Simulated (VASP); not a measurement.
VASP runs on MgI$_{2}$ share one base input (PBE GGA, plane waves, VASP's PBE PAW potentials (set 64)) and change the settings named in each case.

File POSCAR:
```
MgI2
4.1015540
  1.0000000000   0.0000000000   0.0000000000
 -0.5000000000   0.8660254138   0.0000000000
  0.0000000000   0.0000000000   4.2264751360
Mg I
1 2
Cart
  0.0000000000   0.0000000000   2.1132375680
 -0.0000005000   0.5773505645   2.5198033437
  0.5000005000   0.2886748493   1.7066717923
```

**KPOINTS**
```
K-points
0
Gamma
  8 8 1
```

INCAR:
```
ALGO = Normal
EDIFF = 1E-6
ENCUT = 300
GGA = PE
ISIF = 2
ISMEAR = 1
LASPH = .TRUE.
LCHARG = .FALSE.
LMAXMIX = 4
LREAL = .FALSE.
LWAVE = .FALSE.
NELM = 100
PREC = Accurate
SIGMA = 0.272
SYSTEM = MgI2
```

POTCAR, in this order: Mg I (PBE.64 set). Program: vasp_std.

```tsv
change	E(σ→0) (eV/atom)	largest force (eV/Å)	−TS (eV)
base run	-2.5674	0.209	0.0070
EDIFF = 1E-09, ENCUT = 420, KPOINTS 11×11×1 Γ-centred mesh	-2.5677	0.209	0.0095
ENCUT = 150, GGA removed, ISMEAR = 0, SIGMA = 0.5, KPOINTS 2×2×1 Γ-centred mesh, POTCAR Mg I (LDA.64 set)	-2.6363	0.336	0.0000
ENCUT = 180, KPOINTS 1×1×1 Γ-centred mesh	0.3812	0.676	0.0463
EDIFF = 1E-03, ENCUT = 150	-2.5609	0.227	0.0069
ENCUT = 240, GGA removed, SIGMA = 0.2, KPOINTS 6×6×1 Γ-centred mesh, POTCAR Mg I (LDA.64 set)	-2.9938	…	0.0036
ENCUT = 240, ISMEAR = 0, SIGMA = 0.2, KPOINTS 2×2×1 Γ-centred mesh	-2.2365	0.003	0.0000
AEXX = 0.2, AGGAC = 0.81, AGGAX = 0.72, ALDAC = 0.19, GGA = B3, HFRCUT = -1, ISYM = 3, LHFCALC = .TRUE., PRECFOCK = Fast, KPOINTS 2×2×1 Γ-centred mesh	-2.6154	0.039	0.0114
AEXX = 0.25, HFSCREEN = 0.2, ISYM = 3, LHFCALC = .TRUE., PRECFOCK = Fast, KPOINTS 2×2×1 Γ-centred mesh	-2.7839	0.139	0.0116
```

The sheet has a gap, so the nonzero −TS values are artefacts of Methfessel-Paxton smearing (ISMEAR = 1), not a sign of a metal.

Question: Complete the blank.

Answer: 
- ENCUT = 240, GGA removed, SIGMA = 0.2, KPOINTS 6×6×1 Γ-centred mesh, POTCAR Mg I (LDA.64 set), largest force (eV/Å): 0.123

Energies of different potentials or functionals have different zeros. The cell holds a wide vacuum, so values per volume refer to the whole cell. Unless said otherwise, spin-orbit coupling is left out, though it shifts the bands of the heavy elements here.

Left out are runs that ran out of time, are held back, or changed the cell or the kind of run, fixed moments of cells without a moment, rows past the twelfth, gaps on odd meshes, pressures of charged cells and columns that move by less than the noise.

The cell is a sheet or thin cut with vacuum, built from a generated structure.
